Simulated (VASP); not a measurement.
OSZICAR of a VASP run on TiS2 (1T layered):

File OSZICAR:
```
       N       E                     dE             d eps       ncg     rms          rms(c)
DAV:   1     0.195227256299E+03    0.19523E+03   -0.12074E+04   896   0.150E+03
DAV:   2    -0.191657856567E+02   -0.21439E+03   -0.21240E+03   992   0.387E+02
DAV:   3    -0.422860369649E+02   -0.23120E+02   -0.22532E+02  1448   0.115E+02
DAV:   4    -0.429155892912E+02   -0.62955E+00   -0.62903E+00  1200   0.199E+01
DAV:   5    -0.429524124661E+02   -0.36823E-01   -0.36820E-01  1440   0.378E+00    0.151E+01
DAV:   6    -0.360822047223E+02    0.68702E+01   -0.37487E+01  1168   0.624E+01    0.982E+00
DAV:   7    -0.337064611318E+02    0.23757E+01   -0.14386E+01  1232   0.263E+01    0.586E+00
DAV:   8    -0.328538486222E+02    0.85261E+00   -0.46264E+00  1200   0.168E+01    0.336E+00
DAV:   9    -0.332996030201E+02   -0.44575E+00   -0.10692E+00   904   0.898E+00    0.124E+00
DAV:  10    -0.333879490564E+02   -0.88346E-01   -0.45021E-01  1040   0.627E+00    0.379E-01
DAV:  11    -0.334510542415E+02   -0.63105E-01   -0.10936E-01  1008   0.300E+00    0.377E-01
DAV:  12    -0.334639732180E+02   -0.12919E-01   -0.14899E-02   928   0.127E+00    0.232E-01
DAV:  13    -0.334625342270E+02    0.14390E-02   -0.79726E-03  1128   0.949E-01    0.661E-02
DAV:  14    -0.334635068227E+02   -0.97260E-03   -0.14244E-03   936   0.480E-01    0.604E-02
DAV:  15    -0.334637532912E+02   -0.24647E-03   -0.13700E-03  1064   0.409E-01    0.235E-02
DAV:  16    -0.334639126879E+02   -0.15940E-03   -0.19047E-04  1040   0.148E-01    0.154E-02
DAV:  17    -0.334639102633E+02    0.24246E-05   -0.36009E-06  1112   0.187E-02    0.134E-02
DAV:  18    -0.334639088098E+02    0.14534E-05   -0.15188E-05  1008   0.420E-02    0.640E-03
DAV:  19    -0.334639071543E+02    0.16556E-05   -0.40917E-06  1352   0.174E-02    0.491E-03
DAV:  20    -0.334639091082E+02   -0.19539E-05   -0.95169E-07  1072   0.791E-03    0.389E-03
DAV:  21    -0.334639066353E+02    0.24729E-05   -0.52768E-07   960   0.931E-03    0.248E-03
DAV:  22    -0.334639070515E+02   -0.41616E-06   -0.83840E-08   576   0.304E-03    0.222E-03
DAV:  23    -0.334639070979E+02   -0.46433E-07   -0.11483E-08   504   0.937E-04
   1 F= -.33463907E+02 E0= -.33463907E+02  d E =-.334639E+02
       N       E                     dE             d eps       ncg     rms          rms(c)
DAV:   1    -0.334695946742E+02   -0.56876E-02   -0.67848E-01   896   0.487E+00    0.522E-01
DAV:   2    -0.334710360495E+02   -0.14414E-02   -0.33626E-02   984   0.142E+00    0.296E-01
DAV:   3    -0.334719313818E+02   -0.89533E-03   -0.36991E-03  1136   0.593E-01    0.138E-01
DAV:   4    -0.334718734570E+02    0.57925E-04   -0.56743E-04  1088   0.161E-01    0.112E-01
DAV:   5    -0.334718643321E+02    0.91250E-05   -0.27817E-04  1104   0.131E-01    0.276E-02
DAV:   6    -0.334718415486E+02    0.22783E-04   -0.74289E-05  1008   0.900E-02    0.828E-03
DAV:   7    -0.334718693621E+02   -0.27813E-04   -0.50594E-05   896   0.732E-02    0.102E-02
DAV:   8    -0.334718670523E+02    0.23098E-05   -0.11424E-05   912   0.350E-02    0.240E-03
DAV:   9    -0.334718718986E+02   -0.48463E-05   -0.10641E-06  1024   0.113E-02    0.819E-04
DAV:  10    -0.334718713876E+02    0.51106E-06   -0.36321E-07   944   0.620E-03    0.372E-04
DAV:  11    -0.334718723265E+02   -0.93894E-06   -0.44884E-08   520   0.260E-03    0.362E-04
DAV:  12    -0.334718717624E+02    0.56407E-06   -0.13035E-08   488   0.127E-03    0.164E-04
DAV:  13    -0.334718720424E+02   -0.27997E-06   -0.59668E-09   496   0.727E-04    0.974E-05
DAV:  14    -0.334718719749E+02    0.67503E-07   -0.10220E-09   496   0.329E-04
   2 F= -.33471872E+02 E0= -.33471872E+02  d E =-.796488E-02
       N       E                     dE             d eps       ncg     rms          rms(c)
DAV:   1    -0.334725982587E+02   -0.72622E-03   -0.48585E-01   896   0.412E+00    0.436E-01
DAV:   2    -0.334735464761E+02   -0.94822E-03   -0.24028E-02   984   0.121E+00    0.252E-01
DAV:   3    -0.334742345119E+02   -0.68804E-03   -0.25844E-03  1128   0.502E-01    0.119E-01
DAV:   4    -0.334741952094E+02    0.39302E-04   -0.40508E-04  1072   0.136E-01    0.946E-02
DAV:   5    -0.334741902979E+02    0.49115E-05   -0.19368E-04  1104   0.110E-01    0.235E-02
DAV:   6    -0.334741738890E+02    0.16409E-04   -0.53183E-05   992   0.756E-02    0.677E-03
DAV:   7    -0.334741941127E+02   -0.20224E-04   -0.38172E-05   928   0.632E-02    0.857E-03
DAV:   8    -0.334741926807E+02    0.14320E-05   -0.85667E-06   912   0.301E-02    0.203E-03
DAV:   9    -0.334741960624E+02   -0.33817E-05   -0.66640E-07  1016   0.886E-03    0.637E-04
DAV:  10    -0.334741957292E+02    0.33320E-06   -0.26841E-07   904   0.533E-03    0.274E-04
DAV:  11    -0.334741965633E+02   -0.83404E-06   -0.36449E-08   480   0.237E-03    0.315E-04
DAV:  12    -0.334741960087E+02    0.55459E-06   -0.97203E-09   480   0.119E-03    0.125E-04
DAV:  13    -0.334741962290E+02   -0.22038E-06   -0.36724E-09   496   0.571E-04    0.685E-05
DAV:  14    -0.334741961782E+02    0.50814E-07   -0.63789E-10   480   0.266E-04
   3 F= -.33474196E+02 E0= -.33474196E+02  d E =-.102891E-01
       N       E                     dE             d eps       ncg     rms          rms(c)
DAV:   1    -0.334845773838E+02   -0.10381E-01   -0.51473E-01   896   0.821E+00    0.679E-01
DAV:   2    -0.334799632678E+02    0.46141E-02   -0.72236E-02   944   0.218E+00    0.467E-01
DAV:   3    -0.334774376287E+02    0.25256E-02   -0.18154E-02  1160   0.118E+00    0.208E-01
DAV:   4    -0.334767790487E+02    0.65858E-03   -0.38026E-03  1024   0.445E-01    0.914E-02
DAV:   5    -0.334767913169E+02   -0.12268E-04   -0.35790E-04  1056   0.189E-01    0.394E-02
DAV:   6    -0.334767853297E+02    0.59872E-05   -0.11210E-04  1048   0.112E-01    0.154E-02
DAV:   7    -0.334767931245E+02   -0.77948E-05   -0.35962E-05   960   0.626E-02    0.986E-03
DAV:   8    -0.334767825449E+02    0.10580E-04   -0.30622E-05   920   0.601E-02    0.303E-03
DAV:   9    -0.334767969719E+02   -0.14427E-04   -0.79367E-06   912   0.308E-02    0.193E-03
DAV:  10    -0.334767961416E+02    0.83029E-06   -0.55644E-07  1056   0.922E-03    0.125E-03
DAV:  11    -0.334767968166E+02   -0.67503E-06   -0.17750E-07   672   0.503E-03    0.724E-04
DAV:  12    -0.334767955703E+02    0.12463E-05   -0.67088E-08   488   0.353E-03    0.138E-04
DAV:  13    -0.334767960475E+02   -0.47721E-06   -0.13439E-08   456   0.133E-03    0.989E-05
DAV:  14    -0.334767960686E+02   -0.21029E-07   -0.15793E-09   472   0.416E-04
   4 F= -.33476796E+02 E0= -.33476796E+02  d E =-.259989E-02
       N       E                     dE             d eps       ncg     rms          rms(c)
DAV:   1    -0.334849406732E+02   -0.81446E-02   -0.48151E-01   896   0.794E+00    0.658E-01
DAV:   2    -0.334806127967E+02    0.43279E-02   -0.68301E-02   960   0.212E+00    0.454E-01
DAV:   3    -0.334782343910E+02    0.23784E-02   -0.17196E-02  1168   0.114E+00    0.202E-01
DAV:   4    -0.334776090666E+02    0.62532E-03   -0.35770E-03  1016   0.432E-01    0.897E-02
DAV:   5    -0.334776219911E+02   -0.12925E-04   -0.34009E-04  1072   0.186E-01    0.383E-02
DAV:   6    -0.334776157493E+02    0.62418E-05   -0.10846E-04  1040   0.110E-01    0.150E-02
DAV:   7    -0.334776228695E+02   -0.71202E-05   -0.33481E-05   968   0.601E-02    0.961E-03
DAV:   8    -0.334776130739E+02    0.97957E-05   -0.28658E-05   920   0.579E-02    0.288E-03
DAV:   9    -0.334776266523E+02   -0.13578E-04   -0.75607E-06   896   0.299E-02    0.184E-03
DAV:  10    -0.334776258037E+02    0.84861E-06   -0.53923E-07  1056   0.903E-03    0.122E-03
DAV:  11    -0.334776264392E+02   -0.63551E-06   -0.16873E-07   600   0.490E-03    0.716E-04
DAV:  12    -0.334776252876E+02    0.11517E-05   -0.59844E-08   480   0.333E-03    0.128E-04
DAV:  13    -0.334776257307E+02   -0.44316E-06   -0.14027E-08   456   0.134E-03    0.942E-05
DAV:  14    -0.334776257264E+02    0.43519E-08   -0.15860E-09   472   0.419E-04
   5 F= -.33477626E+02 E0= -.33477626E+02  d E =-.342955E-02
       N       E                     dE             d eps       ncg     rms          rms(c)
DAV:   1    -0.334776367342E+02   -0.11004E-04   -0.79039E-04   904   0.322E-01    0.263E-02
DAV:   2    -0.334776285743E+02    0.81599E-05   -0.10900E-04   960   0.847E-02    0.183E-02
DAV:   3    -0.334776260591E+02    0.25152E-05   -0.28122E-05  1176   0.461E-02    0.825E-03
DAV:   4    -0.334776249436E+02    0.11155E-05   -0.59596E-06  1032   0.178E-02    0.360E-03
DAV:   5    -0.334776239765E+02    0.96714E-06   -0.53647E-07  1056   0.733E-03    0.153E-03
DAV:   6    -0.334776247027E+02   -0.72624E-06   -0.13982E-07   560   0.404E-03    0.666E-04
DAV:   7    -0.334776241381E+02    0.56467E-06   -0.50604E-08   472   0.247E-03    0.335E-04
DAV:   8    -0.334776248072E+02   -0.66910E-06   -0.52571E-08   472   0.247E-03    0.119E-04
DAV:   9    -0.334776245333E+02    0.27385E-06   -0.11454E-08   472   0.118E-03    0.949E-05
DAV:  10    -0.334776245257E+02    0.75756E-08   -0.16792E-09   472   0.443E-04
   6 F= -.33477625E+02 E0= -.33477625E+02  d E =-.342835E-02
```

Q: Which electronic solver shows in the log?

A: It is blocked Davidson (ALGO = Normal, or the opening steps of other solvers). The INCAR had ALGO = Normal.

Q: Can the final energy be trusted as converged?

A: The run converged. It stopped with EDIFF = 1E-7, NELM = 100, NSW = 30 and EDIFFG = -0.01 after 6 ionic steps (r2SCAN meta-GGA, plane waves, VASP's PBE PAW potentials (set 64)).

The compound is TiS2 in the 1T layered structure. This cell is one point of a volume scan, at 1.03 of the reference volume. Symmetry was kept, so distortions that lower it aren't found.
